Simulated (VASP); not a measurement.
These are LDA (Ceperley-Alder, Perdew-Zunger), VASP's LDA PAW potentials (set 64) (plane waves; VASP) values and carry that method's errors.

The input files of a VASP run:

POSCAR:
```
TaAs2
1
    4.6837500000    -1.7099550000     0.0000000000
    4.6837500000     1.7099550000     0.0000000000
   -3.8745650000     0.0000000000     6.7702760000
Ta As
2 4
Direct
  0.8425100000   0.8425100000   0.8038400000
  0.1574900000   0.1574900000   0.1961600000
  0.1397500000   0.1397500000   0.5278400000
  0.8602500000   0.8602500000   0.4721600000
  0.5943500000   0.5943500000   0.8940800000
  0.4056500000   0.4056500000   0.1059200000
```

### INCAR
```
! general
SYSTEM  = TaAs2
PREC    = Accurate
ENCUT   = 300
LREAL   = .False.   ! projection in real space or not
LASPH   = .True.   ! aspherical one-centre terms

! electronic loop
EDIFF   = 1E-6   ! SCF stop (eV)
NELM    = 100
ALGO    = Normal
LMAXMIX = 6   ! l cut-off of mixed one-centre charges

! smearing
ISMEAR  = -1   ! Fermi-Dirac
SIGMA   = 0.1   ! width (eV)

! ions
ISIF    = 2   ! forces and stress, cell fixed

! output
LWAVE   = .False.
LCHARG  = .False.
```

File KPOINTS:
```
kpoints
0
Gamma
4 4 2
```

POTCAR, in this order: Ta_pv As (LDA.64 set). Program: vasp_std.

The resulting files:

### OSZICAR
```
       N       E                     dE             d eps       ncg     rms          rms(c)
DAV:   1     0.208346786198E+03    0.20835E+03   -0.15956E+04   780   0.101E+03
DAV:   2    -0.399203205366E+02   -0.24827E+03   -0.24492E+03   851   0.280E+02
DAV:   3    -0.520373953857E+02   -0.12117E+02   -0.11822E+02   901   0.563E+01
DAV:   4    -0.522358744725E+02   -0.19848E+00   -0.19811E+00   864   0.713E+00
DAV:   5    -0.522398661349E+02   -0.39917E-02   -0.39872E-02   944   0.859E-01    0.217E+01
DAV:   6    -0.506237881528E+02    0.16161E+01   -0.98705E+00   856   0.145E+01    0.952E+00
DAV:   7    -0.504246236007E+02    0.19916E+00   -0.11949E+00   898   0.448E+00    0.432E+00
DAV:   8    -0.503789154191E+02    0.45708E-01   -0.19604E-01   917   0.251E+00    0.482E-01
DAV:   9    -0.503774876308E+02    0.14278E-02   -0.98973E-03   901   0.507E-01    0.214E-01
DAV:  10    -0.503770744110E+02    0.41322E-03   -0.21174E-03   892   0.279E-01    0.720E-02
DAV:  11    -0.503770704537E+02    0.39573E-05   -0.30590E-04   933   0.829E-02    0.253E-02
DAV:  12    -0.503770702213E+02    0.23235E-06   -0.17692E-05   893   0.219E-02    0.958E-03
DAV:  13    -0.503770700822E+02    0.13916E-06   -0.27913E-06   727   0.884E-03
   1 F= -.50377070E+02 E0= -.50367134E+02  d E =-.198719E-01
```

OUTCAR:
```
------------------------ aborting loop because EDIFF is reached ----------------------------------------
  FORCE on cell =-STRESS in cart. coord.  units (eV):
  Direction    XX          YY          ZZ          XY          YZ          ZX
  --------------------------------------------------------------------------------------
  Total       -3.7926883     -3.9015447     -3.5943029      0.0000000      0.0000000      0.0110883
  in kB      -56.0328847    -57.6411199    -53.1019538      0.0000000      0.0000000      0.1638172
  external PRESSURE =     -55.5919861 kB  Pullay stress =       0.0000000 kB
  volume of cell :      108.45
      direct lattice vectors                 reciprocal lattice vectors
     4.683750000 -1.709955000  0.000000000     0.106752068 -0.292405356  0.061093200
     4.683750000  1.709955000  0.000000000     0.106752068  0.292405356  0.061093200
    -3.874565000  0.000000000  6.770276000     0.000000000  0.000000000  0.147704466
  FREE ENERGIE OF THE ION-ELECTRON SYSTEM (eV)
  ---------------------------------------------------
  free  energy   TOTEN  =       -50.3770700822 eV

  energy  without entropy=      -50.3571982088  energy(sigma->0) =      -50.36713415
```
(Selected blocks of OUTCAR.)

At this cut-off the stress carries a Pulay error, which pulls relaxed volumes low.

The structure comes from a computed database's TaAs2 entry; how it stands against other phases isn't given here. The cell was not relaxed at this level. The k-mesh is coarse (spacing up to 0.50 per Å, 2π included), so the numbers may not be converged in it. The run is one of a series of settings (GGA removed, POTCAR Ta_pv As (LDA.64 set) against the base run), some of them coarse on purpose.
